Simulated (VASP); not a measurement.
# Na16Cl15 (a cell with a defect) in VASP: single point with PBE

Aim: the single point of Na16Cl15 (a cell with a defect) with PBE.

Everything below comes from runs of VASP 6.6.1. Logs are shortened: lines on timing, memory, paths and dates and some standing lists are left out, and cuts for length are marked.

## Step 1: The cell of the first run

The cell holds a defect, 31 atoms: a = 9.734 Å, b = 9.734 Å, c = 9.734 Å, α = 109.47°, β = 109.47°, γ = 109.47°.

## Step 2: Single point, PBE

INCAR

```
ALGO = Normal ; EDIFF = 1E-6
ENCUT = 520 ; GGA = PE
ISIF = 2 ; ISMEAR = 0
LASPH = T ; LCHARG = T
LELF = T ; LREAL = Auto
LUSENCCL = F ; LVHAR = T
LWAVE = F ; NBANDS = 130
NELECT = 218.0 ; NELM = 80
PREC = Accurate ; SIGMA = 0.01
```

KPOINTS

```
k-points
0
Gamma
  2 2 2
```

POSCAR

```
Na16Cl15
1.0
   -5.6200000000      5.6200000000      5.6200000000
    5.6200000000     -5.6200000000      5.6200000000
    5.6200000000      5.6200000000     -5.6200000000
Na Cl
16 15
Direct
    0.0000000000      0.0000000000      0.0000000000
    0.2709293121      0.2709293121      0.5000000000
    0.5000000000      0.5000000000      0.0000000000
    0.7290706879      0.7290706879      0.5000000000
    0.2709293121      0.5000000000      0.2709293121
    0.5000000000      0.7290706879      0.7290706879
    0.7500000000      0.0000000000      0.2500000000
    0.0000000000      0.2500000000      0.7500000000
    0.5000000000      0.0000000000      0.5000000000
    0.7500000000      0.2500000000      0.0000000000
    0.0000000000      0.5000000000      0.5000000000
    0.2500000000      0.7500000000      0.0000000000
    0.7290706879      0.5000000000      0.7290706879
    0.0000000000      0.7500000000      0.2500000000
    0.2500000000      0.0000000000      0.7500000000
    0.5000000000      0.2709293121      0.2709293121
    0.7530988137      0.7530988137      0.0061976274
    0.0000000000      0.0000000000      0.5000000000
    0.2469011863      0.2469011863     -0.0061976274
    0.7530988137      0.0061976274      0.7530988137
   -0.0061976274      0.2469011863      0.2469011863
    0.2469011863      0.5000000000      0.7530988137
    0.5000000000      0.7530988137      0.2469011863
    0.0000000000      0.5000000000      0.0000000000
    0.2469011863      0.7530988137      0.5000000000
    0.5000000000      0.0000000000      0.0000000000
    0.7530988137      0.2469011863      0.5000000000
    0.2469011863     -0.0061976274      0.2469011863
    0.5000000000      0.2469011863      0.7530988137
    0.7530988137      0.5000000000      0.2469011863
    0.0061976274      0.7530988137      0.7530988137
```

Potentials or basis: VASP PAW PBE potentials, release 64 (Na_pv, Cl).

Run with:

```sh
> cat potpaw_PBE.64/Na_pv/POTCAR potpaw_PBE.64/Cl/POTCAR > POTCAR
> mpirun -np 1 vasp_std > vasp.out
```

OUTCAR:

```text
EDIFF = 1E-6
   ENCUT = 520
   GGA = PE
   ISIF = 2
   ISMEAR = 0
   LASPH = T
   LREAL = Auto
   NELECT = 218.0
   NELM = 80
   PREC = Accurate

 ion  position               nearest neighbor table
   1  0.000  0.000  0.000-
   2  0.271  0.271  0.500-
   3  0.500  0.500  0.000-
   4  0.729  0.729  0.500-
   5  0.271  0.500  0.271-
   6  0.500  0.729  0.729-
[... 23 lines left out ...]
  30  0.753  0.500  0.247-
  31  0.006  0.753  0.753-

  LATTYP: Found a body centered cubic cell.
 ALAT       =    11.2400000000

  Lattice vectors:

 A1 = (  -5.6200000000,   5.6200000000,   5.6200000000)
 A2 = (   5.6200000000,  -5.6200000000,   5.6200000000)
 A3 = (   5.6200000000,   5.6200000000,  -5.6200000000)

Analysis of symmetry for initial positions (statically):
=====================================================================
 Subroutine PRICEL returns:
 Original cell was already a primitive cell.

 Routine SETGRP: Setting up the symmetry group for a
 body centered cubic supercell.

 Subroutine GETGRP returns: Found 48 space group operations
 (whereof 12 operations were pure point group operations)
 out of a pool of 48 trial point group operations.

The static configuration has the point symmetry D_3d.
 The point group associated with its full space group is O_h .

Analysis of symmetry for dynamics (positions and initial velocities):
=====================================================================
 Subroutine PRICEL returns:
 Original cell was already a primitive cell.

 Routine SETGRP: Setting up the symmetry group for a
 body centered cubic supercell.

 Subroutine GETGRP returns: Found 48 space group operations
 (whereof 12 operations were pure point group operations)
 out of a pool of 48 trial point group operations.

The dynamic configuration has the point symmetry D_3d.
 The point group associated with its full space group is O_h .

 Subroutine INISYM returns: Found 48 space group operations
 (whereof 12 operations are pure point group operations),
 and found     1 'primitive' translations

----------------------------------------------------------------------------------------

                                     Primitive cell

  volume of cell :     710.0173

  direct lattice vectors                    reciprocal lattice vectors
    -5.620000000  5.620000000  5.620000000     0.000000000  0.088967972  0.088967972
     5.620000000 -5.620000000  5.620000000     0.088967972  0.000000000  0.088967972
     5.620000000  5.620000000 -5.620000000     0.088967972  0.088967972  0.000000000

  length of vectors
     9.734125539  9.734125539  9.734125539     0.125819712  0.125819712  0.125819712

  position of ions in fractional coordinates (direct lattice)
     0.000000000  0.000000000  0.000000000
     0.270929312  0.270929312  0.500000000
     0.500000000  0.500000000  0.000000000
     0.729070688  0.729070688  0.500000000
     0.270929312  0.500000000  0.270929312
     0.500000000  0.729070688  0.729070688
[... 23 lines left out ...]
     0.753098814  0.500000000  0.246901186
     0.006197627  0.753098814  0.753098814

  ion indices of the primitive-cell ions
   primitive index   ion index
                 1           1
                 2           2
                 3           3
                 4           4
                 5           5
                 6           6
[... 23 lines left out ...]
                30          30
                31          31

----------------------------------------------------------------------------------------

 KPOINTS: k-points

Automatic generation of k-mesh.
 Grid dimensions read from file:
 generate k-points for:    2    2    2

 Generating k-lattice:

  Cartesian coordinates                     Fractional coordinates (reciprocal lattice)
     0.000000000  0.044483986  0.044483986     0.500000000  0.000000000  0.000000000
     0.044483986  0.000000000  0.044483986     0.000000000  0.500000000  0.000000000
     0.044483986  0.044483986  0.000000000     0.000000000  0.000000000  0.500000000

  Length of vectors
     0.062909856  0.062909856  0.062909856

  Shift w.r.t. Gamma in fractional coordinates (k-lattice)
     0.000000000  0.000000000  0.000000000

 Subroutine IBZKPT returns following result:
 ===========================================

 Found      3 irreducible k-points:

 Following reciprocal coordinates:
            Coordinates               Weight
  0.000000  0.000000  0.000000      1.000000
  0.500000  0.000000  0.000000      6.000000
  0.500000  0.500000  0.500000      1.000000
   k-points           NKPTS =      3   k-points in BZ     NKDIM =      3   number of bands    NBANDS=    130
   number of dos      NEDOS =    301   number of ions     NIONS =     31
   total plane-waves  NPLWV = 373248
   dimension x,y,z NGX =    72 NGY =   72 NGZ =   72
   dimension x,y,z NGXF=   144 NGYF=  144 NGZF=  144
   ions per type =              16  15
   NGX,Y,Z   is equivalent  to a cutoff of  12.30, 12.30, 12.30 a.u.
   NGXF,Y,Z  is equivalent  to a cutoff of  24.59, 24.59, 24.59 a.u.
 SYSTEM =  unknown system
   PREC   = accura    normal or accurate (medium, high low for compatibility)
   ISTART =      0    job   : 0-new  1-cont  2-samecut
   ICHARG =      2    charge: 1-file 2-atom 10-const
   ISPIN  =      1    spin polarized calculation?
   LNONCOLLINEAR =      F non collinear calculations
   LSORBIT =      F    spin-orbit coupling
   LASPH  =      T    aspherical Exc in radial PAW
   ENCUT  =  520.0 eV  38.22 Ry    6.18 a.u.  18.10 18.10 18.10*2*pi/ulx,y,z
   NELM   =     80;   NELMIN=  2; NELMDL= -5     # of ELM steps
   EDIFF  = 0.1E-05   stopping-criterion for ELM
   LREAL  =      T    real-space projection
   EDIFFG = 0.1E-04   stopping-criterion for IOM
   NSW    =      0    number of steps for IOM
   IBRION =     -1    ionic relax: 0-MD 1-quasi-New 2-CG
   NFREE  =      0    steps in history (QN), initial steepest desc. (CG)
   ISIF   =      2    stress and relaxation
   ISYM   =      2    0-nonsym 1-usesym 2-fastsym
   POTIM  = 0.5000    time-step for ionic-motion
   TEBEG  =    0.0;   TEEND  =   0.0 temperature during run
   PSTRESS=    0.0 pullay stress
   NELECT =     218.0000    total number of electrons
   NUPDOWN=      -1.0000    fix difference up-down
   EMIN   =  10.00;   EMAX   =-10.00  energy-range for DOS
   EFERMI =   0.00;   METHOD = LEGACY
   ISMEAR =     0;   SIGMA  =   0.01  broadening in eV -4-tet -1-fermi 0-gaus
   EFERMI_NEDOS =   21; number of points for ismear=-14 and -15
   IALGO  =     38    algorithm
   IMIX   =      4    mixing-type and parameters
     AMIX     =   0.40;   BMIX     =  1.00
     AMIX_MAG =   1.60;   BMIX_MAG =  1.00
  volume/ion in A,a.u.               =      22.90       154.56
  Fermi-wavevector in a.u.,A,eV,Ry     =   1.104428  2.087066 16.595854  1.219761
  Thomas-Fermi vector in A             =   2.240900
   LORBIT       =      0    0 simple, 1 ext, 2 COOP (PROOUT), +10 PAW based schemes
   GGA     = PE    functional components
   LHFCALC =     F    Hartree Fock is set to
   AEXX    =    0.0000 exact exchange contribution
   IVDW    =     0    specifies the selected vdW correction
   LEPSILON=     F    determine dielectric tensor
   LRPA    =     F    only Hartree local field effects (RPA)
 non-spin polarized calculation
 Gauss-broadening in eV      SIGMA  =   0.01
  energy-cutoff  :      520.00
  volume of cell :      710.02
 maximum number of plane-waves:     19166
   NGX = 37   NGY = 37   NGZ = 37

 number of electron     217.9999740 magnetization

 Free energy of the ion-electron system (eV)
  ---------------------------------------------------
  ext. energy  EPLUGINS =         0.00000000
  ---------------------------------------------------
  free energy    TOTEN  =       -98.31952397 eV

  energy without entropy =      -98.31952397  energy(sigma->0) =      -98.31952397

 E-fermi :   3.6161     XC(G=0):  -8.1481

 val. band max:        3.5543453589   @ k =   0.5000   0.5000   0.5000
 cond. band min:       5.0326045023   @ k =   0.5000   0.0000   0.0000
 fundamental gap:      1.4782591434
 Fermi energy:         3.6161268575

 k-point     1 :       0.0000    0.0000    0.0000
  band No.  band energies     occupation
      1     -21.9077      2.00000
      2     -21.9077      2.00000
      3     -21.9077      2.00000
      4     -21.9058      2.00000
      5     -21.9057      2.00000
      6     -21.9057      2.00000
[... 113 lines left out ...]
    120       7.3548      0.00000
    121       7.3548      0.00000

 k-point     2 :       0.5000    0.0000    0.0000
  band No.  band energies     occupation
      1     -21.9075      2.00000
      2     -21.9074      2.00000
      3     -21.9067      2.00000
      4     -21.9066      2.00000
      5     -21.9052      2.00000
      6     -21.9051      2.00000
[... 113 lines left out ...]
    120       7.3114      0.00000
    121       7.3141      0.00000

 k-point     3 :       0.5000    0.5000    0.5000
  band No.  band energies     occupation
      1     -21.9078      2.00000
      2     -21.9074      2.00000
      3     -21.9074      2.00000
      4     -21.9074      2.00000
      5     -21.9054      2.00000
      6     -21.9054      2.00000
[... 113 lines left out ...]
    120       7.1958      0.00000
    121       7.1958      0.00000
 [bands above 121 left out]

------------------------ aborting loop because EDIFF is reached ----------------------------------------

  FORCE on cell =-STRESS in cart. coord.  units (eV):
  Direction    XX          YY          ZZ          XY          YZ          ZX
  --------------------------------------------------------------------------------------
  -------------------------------------------------------------------------------------
  Total       11.0966417     11.0966417     11.0966417      0.0000000      0.0000000     -0.0000000
  in kB       25.0399355     25.0399355     25.0399355      0.0000000      0.0000000     -0.0000000
  external PRESSURE =      25.0399355 kB  Pullay stress =       0.0000000 kB

 VOLUME and BASIS-vectors are now :
 -----------------------------------------------------------------------------
  energy-cutoff  :      520.00
  volume of cell :      710.02
      direct lattice vectors                 reciprocal lattice vectors
    -5.620000000  5.620000000  5.620000000     0.000000000  0.088967972  0.088967972
     5.620000000 -5.620000000  5.620000000     0.088967972  0.000000000  0.088967972
     5.620000000  5.620000000 -5.620000000     0.088967972  0.088967972  0.000000000

 POSITION                                       TOTAL-FORCE (eV/Angst)
 -----------------------------------------------------------------------------------
      0.00000      0.00000      0.00000        -0.000000     -0.000000      0.000000
      2.81000      2.81000      0.23525        -0.000000     -0.000000     -0.006086
      0.00000      0.00000      5.62000        -0.000000     -0.000000      0.000000
      2.81000      2.81000      5.38475        -0.000000     -0.000000      0.006086
      2.81000      0.23525      2.81000        -0.000000     -0.006086      0.000000
      5.38475      2.81000      2.81000         0.006086     -0.000000      0.000000
[... 23 lines left out ...]
     -0.03483      2.81000      5.65483         0.013236     -0.000000     -0.013236
      8.43000      0.03483      0.03483        -0.000000     -0.013236     -0.013236
 -----------------------------------------------------------------------------------
    total drift:                                0.000000      0.000000     -0.000000

  FREE ENERGIE OF THE ION-ELECTRON SYSTEM (eV)
  ---------------------------------------------------
  free  energy   TOTEN  =       -98.3195239663 eV

  energy  without entropy=      -98.3195239663  energy(sigma->0) =      -98.31952397
```

Run time: 47 s. Hardware: 1 × NVIDIA H100 80GB with 1 thread of AMD EPYC 7R13 (Zen 3), shared host; peak memory 1.6 GiB.

What came out:

```
Free energy   : -98.3195 eV
Largest force : 0.019 eV/Å
```

Forces in eV/Å, atoms in the order of the input:
```
Na   0.000  0.000  0.000
Na   0.000  0.000 -0.006
Na   0.000  0.000  0.000
Na   0.000  0.000  0.006
Na   0.000 -0.006  0.000
Na   0.006  0.000  0.000
Na   0.000  0.000  0.000
Na   0.000  0.000  0.000
Na   0.000  0.000  0.000
Na   0.000  0.000  0.000
Na   0.000  0.000  0.000
Na   0.000  0.000  0.000
Na   0.000  0.006  0.000
Na   0.000  0.000  0.000
Na   0.000  0.000  0.000
Na  -0.006  0.000  0.000
Cl  -0.013 -0.013  0.000
Cl   0.000  0.000  0.000
Cl   0.013  0.013  0.000
Cl  -0.013  0.000 -0.013
Cl   0.000  0.013  0.013
Cl  -0.013  0.000  0.013
Cl   0.000  0.013 -0.013
Cl   0.000  0.000  0.000
Cl  -0.013  0.013  0.000
Cl   0.000  0.000  0.000
Cl   0.013 -0.013  0.000
Cl   0.013  0.000  0.013
Cl   0.000 -0.013  0.013
Cl   0.013  0.000 -0.013
Cl   0.000 -0.013 -0.013
```

Levels at points of the mesh, in eV from the Fermi level:
```csv
k point,band 106,band 107,band 108,band 109,band 110,band 111,band 112,band 113
"(0.00, 0.00, 0.00)",-4.54,-4.54,-4.54,-0.45,1.47,2.39,2.39,2.39
"(0.50, 0.00, 0.00)",-4.72,-4.68,-4.57,-0.12,1.42,2.10,2.23,2.28
"(0.50, 0.50, 0.50)",-4.70,-4.70,-4.70,-0.06,1.94,1.94,1.94,2.66
```

Caveat: the cell carries a net charge on a neutralising background, which shifts energy and pressure; the cell is charged against a uniform background, so pressure and absolute levels hang on convention.
